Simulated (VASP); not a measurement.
# HfC with r2SCAN + rVV10: from relaxation to properties, part 3 of 6

Aim: relax HfC, then compute properties on the relaxed cell. The start is a cell from a database of measured crystal structures.

VASP 6.6.1; r2SCAN with rVV10; plane waves and PAW (Hf_pv, C).

So far. Step 3 (Second relaxation): It ends with forces that vanish by symmetry and a pressure of -0.07 GPa. The volume moved by under 0.01 %: the run met its threshold at the first step. Step 4 (Single point with fields (r2SCAN + rVV10)): In this run the pressure is -0.07 GPa, small enough to go on.

The database entry behind the starting cell differs from later determinations by our own check (about 0.2 % long), so it need not match the best structure at ambient conditions.

**5. Bands along the symmetry lines (r2SCAN + rVV10)**

Levels along the symmetry lines show where the bands peak and cross; KPOINTS_OPT computes them in the converged potential.

INCAR reads:

```
SYSTEM = HfC
PREC = Accurate
ENCUT = 520
EDIFF = 1E-06
NELM = 100
ISMEAR = 0
SIGMA = 0.05
LREAL = .FALSE.
ALGO = Normal
METAGGA = R2SCAN
LUSE_VDW = .TRUE.
IVDW_NL = 2
BPARAM = 11.95
CPARAM = 0.0093
LASPH = .TRUE.
NBANDS = 19
LORBIT = 11
LWAVE = .FALSE.
LCHARG = .FALSE.
KPAR = 2
```

POSCAR reads:

```
HfC
1.0
    0.0000000000      2.3142792225      2.3142792225
    2.3142792225      0.0000000000      2.3142792225
    2.3142792225      2.3142792225      0.0000000000
Hf C
1 1
Direct
    0.5000000000      0.5000000000      0.5000000000
    0.0000000000      0.0000000000      0.0000000000
```

KPOINTS reads:

```
Automatic mesh
0
Gamma
10 10 10
0 0 0
```

KPOINTS_OPT reads:

```
Line mode
16
Line-mode
Reciprocal
  0.00000000   0.00000000   0.00000000 GAMMA
  0.50000000   0.00000000   0.50000000 X

  0.50000000   0.00000000   0.50000000 X
  0.50000000   0.25000000   0.75000000 W

  0.50000000   0.25000000   0.75000000 W
  0.37500000   0.37500000   0.75000000 K

  0.37500000   0.37500000   0.75000000 K
  0.00000000   0.00000000   0.00000000 GAMMA

  0.00000000   0.00000000   0.00000000 GAMMA
  0.50000000   0.50000000   0.50000000 L

  0.50000000   0.50000000   0.50000000 L
  0.62500000   0.25000000   0.62500000 U

  0.62500000   0.25000000   0.62500000 U
  0.50000000   0.25000000   0.75000000 W

  0.50000000   0.25000000   0.75000000 W
  0.50000000   0.50000000   0.50000000 L

  0.50000000   0.50000000   0.50000000 L
  0.37500000   0.37500000   0.75000000 K

  0.62500000   0.25000000   0.62500000 U
  0.50000000   0.00000000   0.50000000 X
```

Potentials, in the order of the species: Hf_pv and C (PBE family, release 64).

Launch:

```bash
mpirun -np 2 vasp_std
```

The log of the run:

```text
[... set-up lines as in an earlier step ...]
 entering main loop
       N       E                     dE             d eps       ncg     rms          rms(c)
Total rVV10 correction in eV:      0.1899762    15.3039170
Total rVV10 correction in eV:      0.1899762    15.3039170
DAV:   1    -0.526340514116E+01   -0.52634E+01   -0.74820E+03  1794   0.756E+02
DAV:   2    -0.612862356274E+02   -0.56023E+02   -0.52612E+02  2311   0.189E+02
DAV:   3    -0.629733113072E+02   -0.16871E+01   -0.16741E+01  2098   0.230E+01
DAV:   4    -0.629787007668E+02   -0.53895E-02   -0.53889E-02  2046   0.156E+00
DAV:   5    -0.629787149791E+02   -0.14212E-04   -0.14213E-04  2049   0.781E-02    0.639E+01
Total rVV10 correction in eV:      0.1991569    15.3039171
Total rVV10 correction in eV:      0.1991569    15.3039171
DAV:   6    -0.570066163019E+02    0.59721E+01   -0.66529E+00  1900   0.129E+01    0.423E+01
Total rVV10 correction in eV:      0.1946243    15.3039171
Total rVV10 correction in eV:      0.1946243    15.3039171
DAV:   7    -0.571345271057E+02   -0.12791E+00   -0.46676E-01  1921   0.439E+00    0.204E+01
Total rVV10 correction in eV:      0.1937718    15.3039171
Total rVV10 correction in eV:      0.1937718    15.3039171
DAV:   8    -0.571454204526E+02   -0.10893E-01   -0.19608E-02  1936   0.108E+00    0.338E+00
Total rVV10 correction in eV:      0.1947037    15.3039171
Total rVV10 correction in eV:      0.1947037    15.3039171
DAV:   9    -0.571443247686E+02    0.10957E-02   -0.17168E-03  1932   0.306E-01    0.167E+00
Total rVV10 correction in eV:      0.1952312    15.3039171
Total rVV10 correction in eV:      0.1952312    15.3039171
DAV:  10    -0.571444932501E+02   -0.16848E-03   -0.58031E-04  1898   0.151E-01    0.221E-01
Total rVV10 correction in eV:      0.1952486    15.3039171
Total rVV10 correction in eV:      0.1952486    15.3039171
DAV:  11    -0.571444897525E+02    0.34977E-05   -0.84194E-06  2059   0.232E-02    0.246E-01
Total rVV10 correction in eV:      0.1952179    15.3039171
Total rVV10 correction in eV:      0.1952179    15.3039171
DAV:  12    -0.571444951072E+02   -0.53548E-05   -0.98522E-06  1860   0.220E-02    0.263E-02
Total rVV10 correction in eV:      0.1952261    15.3039171
Total rVV10 correction in eV:      0.1952261    15.3039171
DAV:  13    -0.571444945832E+02    0.52402E-06   -0.59719E-07  1001   0.552E-03
Total rVV10 correction in eV:      0.1952311    15.3039171
Total rVV10 correction in eV:      0.1952311    15.3039171
Total rVV10 correction in eV:      0.1952321    15.3039171
Total rVV10 correction in eV:      0.1952321    15.3039171
   1 F= -.57144495E+02 E0= -.57144468E+02  d E =-.536443E-04
 Start KPOINTS_OPT (optional k-point list driver)
k-point batch [1-47\160]
       N       E                     dE             ncg
DAV:   1    -0.379761401269E+04   -0.27822E+05     1786
DAV:   2    -0.633717037785E+04   -0.25396E+04     2298
DAV:   3    -0.641115833960E+04   -0.73988E+02     2097
DAV:   4    -0.641141481301E+04   -0.25647E+00     1993
DAV:   5    -0.641141560838E+04   -0.79538E-03     1999
DAV:   6    -0.641141561266E+04   -0.42718E-05     1908
DAV:   7    -0.641141561274E+04   -0.85134E-07     1624
[...]
k-point batch [142-160\160]
       N       E                     dE             ncg
DAV:   1     0.148046773328E+05   -0.13470E+05      722
DAV:   2     0.137650409360E+05   -0.10396E+04      910
DAV:   3     0.137348261526E+05   -0.30215E+02      855
DAV:   4     0.137347215878E+05   -0.10456E+00      777
DAV:   5     0.137347212618E+05   -0.32604E-03      831
DAV:   6     0.137347212599E+05   -0.18614E-05      800
DAV:   7     0.137347212599E+05   -0.17862E-07      639
```

Wall time 84 s (2 MPI ranks of Intel Xeon Platinum 8488C (Sapphire Rapids), shared host); peak memory 0.46 GiB; 2.7 min of CPU time.

Parts of OUTCAR (step 5):

```text
   k-points           NKPTS =     47   k-points in BZ     NKDIM =     47   number of bands    NBANDS=     19

   NELECT =      14.0000    total number of electrons

 E-fermi :   6.0710

 k-point     1 :       0.0000    0.0000    0.0000
  band No.  band energies     occupation
      1     -24.6655      2.00000
      2     -24.6655      2.00000
      3     -24.6655      2.00000
      4      -7.1183      2.00000
      5       7.0121      0.00000
      6       7.0121      0.00000
      7       7.0121      0.00000
      8       7.6256      0.00000
      9       7.6256      0.00000
    ...

  Total       -0.0114294     -0.0114294     -0.0114294      0.0000000     -0.0000000      0.0000000
  in kB       -0.7386802     -0.7386802     -0.7386802      0.0000000     -0.0000000      0.0000000
  external PRESSURE =      -0.7386802 kB  Pullay stress =       0.0000000 kB

  FREE ENERGIE OF THE ION-ELECTRON SYSTEM (eV)
  ---------------------------------------------------
  free  energy   TOTEN  =       -57.1444945832 eV

  energy  without entropy=      -57.1444409389  energy(sigma->0) =      -57.14446776

[... 9 parts as in an earlier step ...]

[... 8 further parts left out ...]
```

Spin-orbit coupling is off here; with elements this heavy it splits and shifts levels by tenths of an eV or more.

This step gave:

```
bands    : 19
pressure : -0.07387 GPa
```

The electronic bands at the labelled points (eV, zero at the Fermi level; # counts the bands kept):

```
          point     #1     #2     #3     #4    #5    #6    #7
              Γ   0.94   0.94   0.94   1.55  1.55  1.55  3.51
0.47 of the way  -3.74  -0.52  -0.52  -0.27  4.30  5.38  5.38
              X  -2.88  -1.76  -0.24  -0.24  5.48  7.11  7.11
0.47 of the way  -2.94  -2.42  -1.78   1.15  6.38  6.63  7.12
              W  -3.25  -2.93  -2.93   3.93  3.93  7.13  7.52
0.47 of the way  -3.54  -2.98  -2.40   2.61  5.16  7.01  7.87
              K  -3.74  -2.99  -1.87   1.73  6.13  6.57  8.67
0.53 of the way  -3.74  -2.42  -1.93   2.83  3.94  4.89  5.91
              Γ   0.94   0.94   0.94   1.55  1.55  1.55  3.51
0.53 of the way  -3.56  -2.12  -2.12   3.36  3.47  3.47  8.31
              L  -6.47  -3.27  -3.27   5.66  5.66  6.21  6.95
0.47 of the way  -5.65  -3.08  -2.88   4.04  5.61  5.84  9.16
              U  -3.74  -2.99  -1.87   1.73  6.13  6.57  8.67
0.47 of the way  -3.59  -2.98  -2.30   2.43  5.32  6.97  7.98
              W  -3.25  -2.93  -2.93   3.93  3.93  7.13  7.52
0.47 of the way  -5.13  -3.00  -2.71   4.11  4.42  6.49  9.36
              L  -6.47  -3.27  -3.27   5.66  5.66  6.21  6.95
0.47 of the way  -5.65  -3.08  -2.88   4.04  5.61  5.84  9.16
              K  -3.74  -2.99  -1.87   1.73  6.13  6.57  8.67
      jump to U  -3.74  -2.99  -1.87   1.73  6.13  6.57  8.67
0.47 of the way  -2.92  -2.49  -0.90   0.38  6.60  6.82  6.96
              X  -2.88  -1.76  -0.24  -0.24  5.48  7.11  7.11
```

Of the projections kept (Hf, C), the largest for each band there; the rest of the weight can lie on other orbitals:

| point | #1 | #2 | #3 | #4 | #5 | #6 | #7 |
| --- | --- | --- | --- | --- | --- | --- | --- |
| Γ | C 0.87 | C 0.87 | C 0.87 | Hf 1.00 | Hf 1.00 | Hf 1.00 | Hf 1.00 |
| X | Hf 0.62 | Hf 1.00 | C 0.64 | C 0.64 | Hf 1.00 | Hf 1.00 | Hf 1.00 |
| W | Hf 0.53 | Hf 0.67 | Hf 0.67 | Hf 0.73 | Hf 0.73 | Hf 1.00 | Hf 0.99 |
| K | Hf 0.66 | Hf 0.64 | Hf 0.52 | Hf 0.77 | Hf 1.00 | Hf 0.82 | Hf 0.90 |
| Γ | C 0.87 | C 0.87 | C 0.87 | Hf 1.00 | Hf 1.00 | Hf 1.00 | Hf 1.00 |
| L | Hf 0.67 | Hf 0.59 | Hf 0.59 | Hf 0.96 | Hf 0.96 | Hf 0.79 | Hf 0.81 |

The electronic bands as a text plot (rows in eV, shown from -6.5 to 3.5 only):

```
    3.3 |  *         *    *  * *  *   *      *   *
    2.9 | *                          *                      *
    2.5 |              * *    * *   *           *
    2.1 |           *   *      *   **         *              *
    1.6 |*                      ****           *
    1.2 | *                                                   *
    0.8 |* *       *             **
    0.4 |*                       * *                           *
    0.0 | ***     *                *                            *
   -0.4 |   *******             *   *                           *
   -0.9 |     *                 *   *                          *
   -1.3 | *    *   *           *     *                        *
   -1.7 |       **            **               *                *
   -2.1 |  *      *     **   **       *       * *            *
   -2.5 |          **  *  * ** *     * *     *   * **       *  *
   -2.9 |        ************ *         *  ************   *******
   -3.4 |   *   *     **              *  ***     **    ****   *
   -3.8 |      *        *                      **  *         *
   -4.2 |    **          *   *                *
   -4.6 |                 *            *            *       *
   -5.0 |                  **                *
   -5.4 |                                            *     *
   -5.8 |                               *   *         *   *
   -6.3 |                                ***           ***
         Γ       X    W  K        Γ      L     U  W     L   K|U X
```

There is no gap at this level.

**6. Density of states (r2SCAN + rVV10)**

Here the states are counted by energy and projected on the atoms. The mesh is finer than in the run before.

Edit INCAR of step 5 so:

```diff
@@ -5,3 +5,3 @@
 NELM = 100
-ISMEAR = 0
+ISMEAR = -5
 SIGMA = 0.05
@@ -20 +20,2 @@
 KPAR = 2
+NEDOS = 2001
```

POSCAR is that of step 5.

KPOINTS reads:

```
Automatic mesh
0
Gamma
15 15 15
0 0 0
```

Launch:

```bash
mpirun -np 2 vasp_std
```

The log of the run:

```text
[... set-up lines as in an earlier step ...]
 entering main loop
       N       E                     dE             d eps       ncg     rms          rms(c)
Total rVV10 correction in eV:      0.1899762    15.3039170
Total rVV10 correction in eV:      0.1899762    15.3039170
DAV:   1    -0.725562971211E+01   -0.72556E+01   -0.73473E+03  4560   0.750E+02
DAV:   2    -0.613649240224E+02   -0.54109E+02   -0.51186E+02  5799   0.187E+02
DAV:   3    -0.629735603805E+02   -0.16086E+01   -0.15973E+01  5505   0.226E+01
DAV:   4    -0.629787741885E+02   -0.52138E-02   -0.52132E-02  5217   0.153E+00
DAV:   5    -0.629787876116E+02   -0.13423E-04   -0.13425E-04  5096   0.755E-02    0.639E+01
Total rVV10 correction in eV:      0.1991921    15.3039171
Total rVV10 correction in eV:      0.1991921    15.3039171
DAV:   6    -0.570094961062E+02    0.59693E+01   -0.67056E+00  4851   0.130E+01    0.423E+01
Total rVV10 correction in eV:      0.1946224    15.3039171
Total rVV10 correction in eV:      0.1946224    15.3039171
DAV:   7    -0.571366607311E+02   -0.12716E+00   -0.46799E-01  4875   0.438E+00    0.204E+01
Total rVV10 correction in eV:      0.1936828    15.3039171
Total rVV10 correction in eV:      0.1936828    15.3039171
DAV:   8    -0.571473631266E+02   -0.10702E-01   -0.20006E-02  4998   0.108E+00    0.341E+00
Total rVV10 correction in eV:      0.1946529    15.3039171
Total rVV10 correction in eV:      0.1946529    15.3039171
DAV:   9    -0.571462560969E+02    0.11070E-02   -0.20395E-03  5025   0.311E-01    0.167E+00
Total rVV10 correction in eV:      0.1951472    15.3039171
Total rVV10 correction in eV:      0.1951472    15.3039171
DAV:  10    -0.571463875915E+02   -0.13149E-03   -0.59265E-04  4849   0.150E-01    0.185E-01
Total rVV10 correction in eV:      0.1951708    15.3039171
Total rVV10 correction in eV:      0.1951708    15.3039171
DAV:  11    -0.571463837561E+02    0.38354E-05   -0.10703E-05  5317   0.254E-02    0.241E-01
Total rVV10 correction in eV:      0.1951408    15.3039171
Total rVV10 correction in eV:      0.1951408    15.3039171
DAV:  12    -0.571463905628E+02   -0.68067E-05   -0.99435E-06  4722   0.221E-02    0.251E-02
Total rVV10 correction in eV:      0.1951500    15.3039171
Total rVV10 correction in eV:      0.1951500    15.3039171
DAV:  13    -0.571463894128E+02    0.11501E-05   -0.61892E-07  2514   0.574E-03    0.519E-03
Total rVV10 correction in eV:      0.1951569    15.3039171
Total rVV10 correction in eV:      0.1951569    15.3039171
DAV:  14    -0.571463891033E+02    0.30943E-06   -0.26290E-07  2543   0.369E-03
Total rVV10 correction in eV:      0.1951549    15.3039171
Total rVV10 correction in eV:      0.1951549    15.3039171
Total rVV10 correction in eV:      0.1951550    15.3039171
Total rVV10 correction in eV:      0.1951550    15.3039171
   1 F= -.57146389E+02 E0= -.57146389E+02  d E =0.000000E+00
 -----------------------------------------------------------------------------
|                                                                             |
|           W    W    AA    RRRRR   N    N  II  N    N   GGGG   !!!           |
|           W    W   A  A   R    R  NN   N  II  NN   N  G    G  !!!           |
|           W    W  A    A  R    R  N N  N  II  N N  N  G       !!!           |
|           W WW W  AAAAAA  RRRRR   N  N N  II  N  N N  G  GGG   !            |
|           WW  WW  A    A  R   R   N   NN  II  N   NN  G    G                |
|           W    W  A    A  R    R  N    N  II  N    N   GGGG   !!!           |
|                                                                             |
|     Tetrahedron method does not include variations of the Fermi             |
|     occupations, so forces and stress will be inaccurate. We suggest        |
|     using a different smearing scheme ISMEAR = 1 or 2 for metals in         |
|     relaxations.                                                            |
|                                                                             |
 -----------------------------------------------------------------------------
```

Run time: 96 s. Hardware: 2 MPI ranks; peak memory 0.48 GiB.

OUTCAR, selected parts (step 6):

```text
   k-points           NKPTS =    120   k-points in BZ     NKDIM =    120   number of bands    NBANDS=     19

   NELECT =      14.0000    total number of electrons

 E-fermi :   6.0185

 k-point     1 :       0.0000    0.0000    0.0000
  band No.  band energies     occupation
      1     -24.6629      2.00000
      2     -24.6629      2.00000
      3     -24.6629      2.00000
      4      -7.1217      2.00000
      5       7.0069     -0.32855
      6       7.0069      0.00000
      7       7.0069      0.00000
      8       7.6261      0.00000
      9       7.6261      0.00000
    ...

  Total       -0.0244275     -0.0244275     -0.0244275      0.0000000      0.0000000     -0.0000000
  in kB       -1.5787458     -1.5787458     -1.5787458      0.0000000      0.0000000     -0.0000000
  external PRESSURE =      -1.5787458 kB  Pullay stress =       0.0000000 kB

 POSITION                                       TOTAL-FORCE (eV/Angst)
 -----------------------------------------------------------------------------------
      2.31428      2.31428      2.31428         0.000000     -0.000000      0.000000
      0.00000      0.00000      0.00000        -0.000000      0.000000     -0.000000
 -----------------------------------------------------------------------------------
    total drift:                                0.000000     -0.000000      0.000000

  FREE ENERGIE OF THE ION-ELECTRON SYSTEM (eV)
  ---------------------------------------------------
  free  energy   TOTEN  =       -57.1463891033 eV

  energy  without entropy=      -57.1463891033  energy(sigma->0) =      -57.14638910

[... 6 parts as in an earlier step ...]

[... 10 further parts left out ...]
```

With tetrahedra the forces and stress of a metal are not exact derivatives of the energy.

This step gave:

* SCF cycles: 14
* irreducible k-points: 120
* free energy (TOTEN): -57.1464 eV
* Fermi energy: 6.019 eV
* pressure: -0.1579 GPa
* DOS at the Fermi level: 0.2202 states/eV/cell

The density of states has structure finer than the step of the table below, so its rows give means over 0.5 eV, whole bins alone (the curve runs from -12.0 to 3.48 eV). Peaks (eV: height): total -10.41: 1.58, -2.88: 5.32; Hf d -10.41: 0.177, -2.88: 1.30; C p -2.88: 1.32; Hf p -10.12: 0.159, -2.88: 0.943; Hf s -11.10: 0.0628, -4.93: 0.107.

States under -12.0 eV and over 3.5 eV are left out. Table of density of states by energy, zero at the Fermi level; means over each step; values in states/eV/cell:

```
energy (eV)   total     Hf d      C p     Hf p     Hf s      C s
      -11.5   0.296  0.00804  0.00153   0.0223   0.0383    0.110
      -11.0   0.897   0.0927  0.00274   0.0555   0.0560    0.366
      -10.5    1.35    0.146  0.00369    0.113   0.0415    0.578
      -10.0   0.959   0.0776  0.00246    0.115   0.0175    0.426
       -9.5   0.179  0.00607   4.7e-4   0.0302  0.00220   0.0821
       -9.0       0        0        0        0        0        0
       -8.5       0        0        0        0        0        0
       -8.0       0        0        0        0        0        0
       -7.5       0        0        0        0        0        0
       -7.0       0        0        0        0        0        0
       -6.5  0.0125  0.00210  0.00224   1.6e-4  0.00231   1.2e-4
       -6.0   0.163   0.0274   0.0299  0.00417   0.0281  0.00217
       -5.5   0.360   0.0623   0.0689   0.0147   0.0550  0.00596
       -5.0   0.717    0.131    0.146   0.0364   0.0956   0.0120
       -4.5   0.851    0.158    0.184   0.0629   0.0937   0.0152
       -4.0   0.826    0.151    0.191   0.0874   0.0711   0.0135
       -3.5   0.535   0.0917    0.128   0.0787   0.0340  0.00810
       -3.0    2.70    0.701    0.687    0.408   0.0118  0.00905
       -2.5    2.60    0.770    0.684    0.261   0.0114  0.00738
       -2.0    1.40    0.428    0.363    0.121  0.00763  0.00491
       -1.5   0.852    0.238    0.239   0.0747  0.00472  0.00315
       -1.0   0.573    0.135    0.179   0.0579  0.00269  0.00189
       -0.5   0.318   0.0639    0.107   0.0354   9.1e-4   7.6e-4
        0.0   0.207   0.0468   0.0637   0.0221   7.9e-4   4.3e-4
        0.5   0.252   0.0811   0.0589   0.0201  0.00185   7.5e-4
        1.0   0.319    0.132   0.0556   0.0158  0.00328  0.00133
        1.5   0.431    0.208   0.0590   0.0127  0.00463  0.00205
        2.0   0.526    0.274   0.0627   0.0103  0.00613  0.00291
        2.5   0.586    0.316   0.0671  0.00831  0.00750  0.00388
        3.0   0.671    0.372   0.0738  0.00741  0.00946  0.00552
```

The finer mesh and the other smearing move the Fermi level by -0.05 eV from the 10×10×10 run, one measure of the sampling error in the zero of the bands above. Of the states within 0.3 eV of the Fermi level, the largest shares in the PAW spheres are C p 30 %, Hf d 23 % and Hf p 11 %. The rest lies in smaller channels or between the spheres.

[end of part 3 of 6]

[Lines on the potential files, build, host, timing and source positions are cut from VASP's logs without a mark.]

[Logs are printed without paths, hosts, clocks, repeated set-up lines and the standing remarks that a program may print on its own settings, such as how far it seeks lower states.]

[Hosts, paths, dates, database ids (printed as entryN), source tags and the programs' standing remarks are cut or masked in the printed files.]

[A measured line is paired with the nearest computed mode of its activity, which favours agreement.]

[In band tables of VASP the shares of atoms and orbitals are scaled to a sum of 1 inside the atoms' spheres.]
